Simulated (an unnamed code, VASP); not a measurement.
# TiSeS (2H TiSSe monolayer): VASP beside the unnamed code, part 2 of 2

Aim: how closely do two programs agree when they are given the same cell, functional and k mesh? Of the first pair: The structure shown is the start of the unnamed-code relaxation below; VASP solves that cell, so the two are compared at the walk's first step.

VASP 6.6.1 and the unnamed code.

So far. Step 4 (Differences): The forces differ by 5.6 meV/Å r.m.s., which is 0.5 % of the r.m.s. force of 1.094 eV/Å (both taken over all components). Where the cell holds vacuum, a pressure given here is an average over it and none of the material. Step 5 (unnamed code: relaxation, PBE): This is the run of step 2 again, met here at its other cell.

## (7) Side by side

What differs besides the data sets and the points named for the pairs above, as far as they apply: the data sets hold 34 valence electrons in the unnamed code (on its default PAW (the set named soft_2) files) and 24 in VASP; the cutoff is 420 eV in the unnamed code and 500 eV in VASP; the unnamed code's pressure holds a Pulay correction, VASP's none. Total energies have different zeros and are not compared.

The two programs side by side:

| quantity | unnamed code | VASP | difference |
| --- | --- | --- | --- |
| pressure (GPa) | 0.00 | 0.01 | -0.01 |
| gap on the k mesh (eV) | 0.606 | 0.605 | +0.001 |

The largest component of a force difference here is 15 meV/Å. A gap on the mesh is an upper bound, since the band edges may lie between its points. Where the cell holds vacuum, a pressure given here is an average over it and none of the material.

## (8) the unnamed code: relaxation, PBE

This run makes the geometry at which the two programs are then compared.

The structure compared here is the end of the unnamed-code relaxation.

File input.yaml:

```yaml
crystal:
  lattice:
    - [3.4226715695, 0.0, 0.0]
    - [-1.7113357848, 2.964120528, 0.0]
    - [0.0, 0.0, 16.53]
  atoms:
    - { symbol: Ti, position: [0.0, 0.0, 0.5057210841] }
    - { symbol: S, position: [0.3333333333, 0.6666666667, 0.5913335139] }
    - { symbol: Se, position: [0.3333333333, 0.6666666667, 0.402945392] }
kpoints:
  mp_grid: { grid: [8, 8, 1] }
scf:
  occupations: { method: fermi_dirac, width: 0.05 }
  max_iter: 100
hamiltonian:
  xc: pbe
relax:
  adjacent_minimum: "off"
  f_tol: 0.01
  max_steps: 60
  cell: { fix: [c, alpha, beta] }
```

Run with:

```bash
> dft run input.yaml --threads 4 --pin off --max-ram 10240MiB --backend cpu --events-out ev --progress --plain --runs-dir out
```

Numbers of over 12 decimals in the logs are rounded to 6 here.

The log of the run:

```text
[...]
Crystal: 3 atoms, lattice volume = 167.700 Å³
Basis set: ecut = 420 eV, 3271 PW (Γ), exchange–correlation on 48×48×240 points (8 copies of the dense FFT grid, shifted against one another)
Bands: 21, of which v1, the nominal top of the filled ones, is band 17 counted from 1 (16 counted from 0)
Symmetry: 6 space group operations
[...]
k-points: 10 of 64 (time reversal used)
[...]
P = ⅓ Tr σ = 0.0073 GPa (0.073 kbar)
--- Relaxed structure (3 steps of the walk, 3 accepted, 1 SCFs on fresh bases) ---
[...]
cell:  # Å, volume = 167.5308 Å³
    - [3.420941, 2.8852877158645437e-11, 0]
    - [-1.710471, 2.962622, 0]
    - [0, 0, 16.53]
  atoms:
    - { symbol: Ti, position: [0, -3.70250944126334e-17, 0.505820] }
    - { symbol: S, position: [0.333333, 0.666667, 0.591302] }
    - { symbol: Se, position: [0.333333, 0.666667, 0.402878] }
[key lines of the parts left out:]
SCF converged after 7 iterations
Free energy (F): -8874.078451 eV
Fermi energy:    -0.719174 eV
```

Elapsed: 3.1 s, on 4 threads of Intel Xeon Platinum 8488C (Sapphire Rapids), shared host; peak memory 0.59 GiB.

## (9) VASP: single point, PBE, cell relaxed in part, pair 3

The same cell, functional, mesh and smearing now go to VASP, with its own data sets.

File INCAR:

```
SYSTEM = TiSeS
PREC = Accurate
ENCUT = 500
EDIFF = 1E-06
NELM = 120
ISMEAR = -1
SIGMA = 0.05
LREAL = .FALSE.
ALGO = Normal
GGA = PE
NBANDS = 18
LASPH = .TRUE.
LORBIT = 11
LWAVE = .FALSE.
LCHARG = .FALSE.
ISIF = 2
GGA_COMPAT = .FALSE.
EFERMI = MIDGAP
```

File POSCAR:

```
TiSeS
1.0
    3.4209411869      0.0000000000      0.0000000000
   -1.7104705935      2.9626219727      0.0000000000
    0.0000000000      0.0000000000     16.5300000000
Ti S Se
1 1 1
Direct
    0.0000000000      0.0000000000      0.5058198940
    0.3333333333      0.6666666667      0.5913024593
    0.3333333333      0.6666666667      0.4028776368
```

File KPOINTS:

```
Automatic mesh
0
Gamma
8 8 1
0 0 0
```

PAW data sets: Ti_sv, S and Se (PBE family, release 64).

Run with:

```bash
> mpirun -np 1 vasp_std
```

The log of the run:

```text
[... set-up lines as in an earlier step ...]
 entering main loop
       N       E                     dE             d eps       ncg     rms          rms(c)
DAV:   1     0.176757016820E+03    0.17676E+03   -0.11409E+04   416   0.109E+03
DAV:   2     0.421023506625E+01   -0.17255E+03   -0.16904E+03   432   0.271E+02
DAV:   3    -0.207781290336E+02   -0.24988E+02   -0.24165E+02   620   0.905E+01
DAV:   4    -0.219769178495E+02   -0.11988E+01   -0.11948E+01   472   0.192E+01
[...]
DAV:  21    -0.187148309045E+02   -0.90601E-05   -0.53638E-07   308   0.378E-03    0.462E-04
DAV:  22    -0.187148337399E+02   -0.28354E-05   -0.12795E-07   306   0.151E-03    0.352E-04
DAV:  23    -0.187148341950E+02   -0.45510E-06   -0.15186E-08   228   0.819E-04
   1 F= -.18714834E+02 E0= -.18714669E+02  d E =-.330855E-03
```

From OUTCAR (step 9):

```text
  Total        0.0081218      0.0081218      0.0315887     -0.0000000      0.0000000     -0.0000000
  in kB        0.0776723      0.0776723      0.3020974     -0.0000000      0.0000000     -0.0000000
  external PRESSURE =       0.1524807 kB  Pullay stress =       0.0000000 kB

 POSITION                                       TOTAL-FORCE (eV/Angst)
 -----------------------------------------------------------------------------------
      0.00000      0.00000      8.36120         0.000000      0.000000      0.003026
     -0.00000      1.97508      9.77423        -0.000000     -0.000000      0.014358
     -0.00000      1.97508      6.65957        -0.000000      0.000000     -0.017384
 -----------------------------------------------------------------------------------
    total drift:                                0.000000     -0.000000      0.000003

  FREE ENERGIE OF THE ION-ELECTRON SYSTEM (eV)
  ---------------------------------------------------
  free  energy   TOTEN  =       -18.7148341950 eV

  energy  without entropy=      -18.7145033400  energy(sigma->0) =      -18.71466877

[... 3 further parts left out ...]
[key lines of the parts left out:]
E-fermi :  -2.0663
```

## (10) Differences

What differs besides the data sets and the points named for the pairs above, as far as they apply: the data sets hold 34 valence electrons in the unnamed code (on its default PAW (the set named soft_2) files) and 24 in VASP. Total energies have different zeros and are not compared.

The two programs side by side:

| quantity | unnamed code | VASP | difference |
| --- | --- | --- | --- |
| pressure (GPa) | 0.01 | 0.02 | -0.01 |
| gap on the k mesh (eV) | 0.585 | 0.583 | +0.002 |

The largest component of a force difference here is 15 meV/Å. A gap on the mesh is an upper bound, since the band edges may lie between its points. Where the cell holds vacuum, a pressure given here is an average over it and none of the material.

## (11) Outcome

| Item | Value |
| --- | --- |
| r.m.s. force difference (single point, PBE, start cell, pair 1) | 0.52 % of the r.m.s. force |
| difference in gap on the k mesh (single point, PBE, cell relaxed in part, pair 2) | 0.0014 eV |
| r.m.s. force difference (single point, PBE, cell relaxed in part, pair 2) | 6.4 meV/Å |
| difference in gap on the k mesh (single point, PBE, cell relaxed in part, pair 3) | 0.0017 eV |
| r.m.s. force difference (single point, PBE, cell relaxed in part, pair 3) | 6.4 meV/Å |

The r.m.s. force difference is 6.4 meV/Å (single point, PBE, cell relaxed in part, pair 2), within the 12 meV/Å picked in this series as the mark of a large difference. The data sets hold unlike numbers of valence electrons (34 in the unnamed code and 24 in VASP), so part of the differences may come from the potentials. 1 further pair of this series is not shown here. Such differences can come from data sets, numerical settings and the points named under the comparisons, not from the functional's error against experiment.

[Lines on the potential files, build, host, timing and source positions are cut from VASP's logs without a mark.]

[Logs are printed without paths, hosts, clocks, repeated set-up lines and the standing remarks that a program may print on its own settings, such as how far it seeks lower states.]

[Hosts, paths, dates, database ids (printed as entryN), source tags and the programs' standing remarks are cut or masked in the printed files.]

[VASP runs that did not converge can be left out without a line of their own.]
